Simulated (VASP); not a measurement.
Computed with LDA (Ceperley-Alder, Perdew-Zunger), VASP's LDA PAW potentials (set 64) (plane waves; VASP 6.6.1).

Input for VASP

### INCAR
```
ALGO=Normal
EDIFF=1E-6
EDIFFG=-0.02
ENCUT=500
IBRION=2
ISIF=3
ISMEAR=1
LASPH=.TRUE.
LCHARG=.FALSE.
LMAXMIX=4
LREAL=.FALSE.
LWAVE=.FALSE.
NELM=100
NSW=40
PREC=Accurate
PSTRESS=50
SIGMA=0.1
SYSTEM=Sb
```

POSCAR:
```
Sb
1
    3.6778020294    -2.1136633112    -0.0674419177
    3.6778020294     2.1136633112    -0.0674419177
    2.5267900416    -0.0000000000     3.4078847956
Sb
2
Direct
  0.2409931633   0.2409931633   0.2409931634
  0.7590068367   0.7590068367   0.7590068366
```

File KPOINTS:
```
Regular mesh
0
Gamma
  11 11 11
0 0 0
```

POTCAR, in this order: Sb (LDA.64 set). Program: vasp_std.

Output

File OSZICAR:
```
       N       E                     dE             d eps       ncg     rms          rms(c)
DAV:   1     0.402667824187E+02    0.40267E+02   -0.36536E+03  2628   0.858E+02
DAV:   2    -0.787685150753E+01   -0.48144E+02   -0.47182E+02  3754   0.130E+02
DAV:   3    -0.957301238789E+01   -0.16962E+01   -0.16684E+01  3190   0.298E+01
DAV:   4    -0.958849544960E+01   -0.15483E-01   -0.15425E-01  3385   0.314E+00
DAV:   5    -0.958861311545E+01   -0.11767E-03   -0.11766E-03  3147   0.270E-01    0.357E+00
DAV:   6    -0.957255252948E+01    0.16061E-01   -0.32243E-03  3002   0.364E-01    0.215E+00
DAV:   7    -0.956350384950E+01    0.90487E-02   -0.71071E-03  2856   0.540E-01    0.559E-02
DAV:   8    -0.956350170921E+01    0.21403E-05   -0.16851E-04  2840   0.108E-01    0.151E-02
DAV:   9    -0.956350415196E+01   -0.24428E-05   -0.89054E-06  3489   0.229E-02    0.687E-03
DAV:  10    -0.956350381117E+01    0.34079E-06   -0.13701E-06  1608   0.748E-03
   1 F= -.78875441E+01 E0= -.78876707E+01  d E =-.788754E+01
       N       E                     dE             d eps       ncg     rms          rms(c)
DAV:   1    -0.956609418004E+01   -0.25900E-02   -0.98041E-03  2907   0.614E-01    0.461E-02
DAV:   2    -0.956607107132E+01    0.23109E-04   -0.25424E-04  2869   0.125E-01    0.260E-02
DAV:   3    -0.956605269781E+01    0.18374E-04   -0.51688E-05  3288   0.427E-02    0.485E-03
DAV:   4    -0.956605267835E+01    0.19459E-07   -0.31098E-06  2709   0.139E-02
   2 F= -.78880422E+01 E0= -.78881784E+01  d E =-.498110E-03
       N       E                     dE             d eps       ncg     rms          rms(c)
DAV:   1    -0.956879899645E+01   -0.27463E-02   -0.14569E-02  2923   0.749E-01    0.561E-02
DAV:   2    -0.956876389451E+01    0.35102E-04   -0.38003E-04  2856   0.152E-01    0.318E-02
DAV:   3    -0.956873690293E+01    0.26992E-04   -0.77879E-05  3312   0.525E-02    0.593E-03
DAV:   4    -0.956873688010E+01    0.22829E-07   -0.48853E-06  2775   0.173E-02
   3 F= -.78882401E+01 E0= -.78883622E+01  d E =-.695938E-03
       N       E                     dE             d eps       ncg     rms          rms(c)
DAV:   1    -0.956120616854E+01    0.75307E-02   -0.16277E-02  2862   0.745E-01    0.938E-02
DAV:   2    -0.956101646423E+01    0.18970E-03   -0.36766E-04  2761   0.152E-01    0.501E-02
DAV:   3    -0.956090596689E+01    0.11050E-03   -0.22325E-04  2872   0.821E-02    0.156E-02
DAV:   4    -0.956090565155E+01    0.31534E-06   -0.28074E-06  2858   0.149E-02
   4 F= -.78882790E+01 E0= -.78883317E+01  d E =-.388941E-04
       N       E                     dE             d eps       ncg     rms          rms(c)
DAV:   1    -0.956462060983E+01   -0.37146E-02   -0.33769E-03  2844   0.338E-01    0.414E-02
DAV:   2    -0.956458135368E+01    0.39256E-04   -0.76220E-05  2788   0.692E-02    0.223E-02
DAV:   3    -0.956455825731E+01    0.23096E-04   -0.46258E-05  2847   0.373E-02    0.717E-03
DAV:   4    -0.956455819078E+01    0.66528E-07   -0.53446E-07  1669   0.671E-03
   5 F= -.78883611E+01 E0= -.78884483E+01  d E =-.120973E-03
```

**OUTCAR**
```
------------------------ aborting loop because EDIFF is reached ----------------------------------------
  FORCE on cell =-STRESS in cart. coord.  units (eV):
  Direction    XX          YY          ZZ          XY          YZ          ZX
  --------------------------------------------------------------------------------------
  Total        1.6637278      1.6743379      1.6731748      0.0000000      0.0000000     -0.0035147
  in kB       49.6280467     49.9445405     49.9098447      0.0000000      0.0000000     -0.1048421
  external PRESSURE =      -0.1725227 kB  Pullay stress =      50.0000000 kB
  volume of cell :       53.71
      direct lattice vectors                 reciprocal lattice vectors
     3.702230128 -2.105551630 -0.054418155     0.133581151 -0.237467461 -0.100184168
     3.702230128  2.105551630 -0.054418155     0.133581151  0.237467461 -0.100184168
     2.555635265 -0.000000000  3.407571365     0.004266522  0.000000000  0.290264302
 POSITION                                       TOTAL-FORCE (eV/Angst)
 -----------------------------------------------------------------------------------
      2.40438     -0.00000      0.79632        -0.002095      0.000000     -0.000694
      7.55572     -0.00000      2.50242         0.002095     -0.000000      0.000694
 -----------------------------------------------------------------------------------
    total drift:                               -0.000000      0.000000     -0.000000
  FREE ENERGIE OF THE ION-ELECTRON SYSTEM (eV)
  ---------------------------------------------------
  free  energy   TOTEN  =        -9.5645581908 eV

  energy  without entropy=       -9.5648200804  energy(sigma->0) =       -9.56464549
  enthalpy is  TOTEN    =        -7.8883610501 eV   P V=        1.6761971407

 reached required accuracy - stopping structural energy minimisation
```
(Selected blocks of OUTCAR.)

### CONTCAR
```
Sb
   1.00000000000000
     3.7022301279648966   -2.1055516303142898   -0.0544181551534053
     3.7022301279648966    2.1055516303142898   -0.0544181551534053
     2.5556352648625706   -0.0000000000000000    3.4075713654712749
  Sb
     2
Direct
     0.2414011963935438    0.2414011963935438    0.2414011965010584
     0.7585988036064563    0.7585988036064563    0.7585988034989416
```

### OUTCAR
```
 val. band max:        8.4605644391   @ k =   0.4545   0.0000  -0.0000

 cond. band min:       8.5053558625   @ k =  -0.3636   0.0909   0.0000


 Fermi energy:         8.4892535905

 k-point     1 :       0.0000    0.0000    0.0000
  band No.  band energies     occupation
      1      -4.8876      2.00000
      2       4.4641      2.00000
      3       6.5237      2.00000
      4       6.6107      2.00000
      5       6.6107      2.00000
      6      11.5282      0.00000
      7      11.7883      0.00000
      8      11.7883      0.00000
      9      13.2810      0.00000

 k-point     2 :       0.0909    0.0000   -0.0000
  band No.  band energies     occupation
      1      -4.7870      2.00000
      2       3.7973      2.00000
      3       6.5473      2.00000
      4       6.6165      2.00000
      5       7.0408      2.00000
      6      11.2572      0.00000
      7      11.3981      0.00000
      8      11.4906      0.00000
      9      13.0411      0.00000

 k-point     3 :       0.1818    0.0000    0.0000
  band No.  band energies     occupation
      1      -4.4860      2.00000
      2       2.5355      2.00000
      3       6.6010      2.00000
      4       6.6477      2.00000
      5       7.6316      2.00000
      6      10.5155      0.00000
      7      10.5578      0.00000
      8      10.8275      0.00000
      9      13.1010      0.00000

 k-point     4 :       0.2727    0.0000   -0.0000
  band No.  band energies     occupation
      1      -3.9873      2.00000
      2       1.1754      2.00000
      3       6.7227      2.00000
      4       6.7326      2.00000
      5       7.9862      2.00000
      6       9.6430     -0.00000
      7       9.6795     -0.00000
      8      10.1001     -0.00000
      9      13.8141      0.00000

 k-point     5 :       0.3636    0.0000    0.0000
  band No.  band energies     occupation
      1      -3.2975      2.00000
      2      -0.1359      2.00000
      3       6.8854      2.00000
...
```

Unless said otherwise, spin-orbit coupling is left out, though it shifts the bands of the heavy elements here.

The solid is Sb in the a7 structure. It is a metal in this run: the printed "val. band max" and "cond. band min" are only the mesh levels just below and above the Fermi energy, not the edges of a gap. This run relaxes it under an external pressure of 5 GPa. Symmetry was kept, so distortions that lower it aren't found.
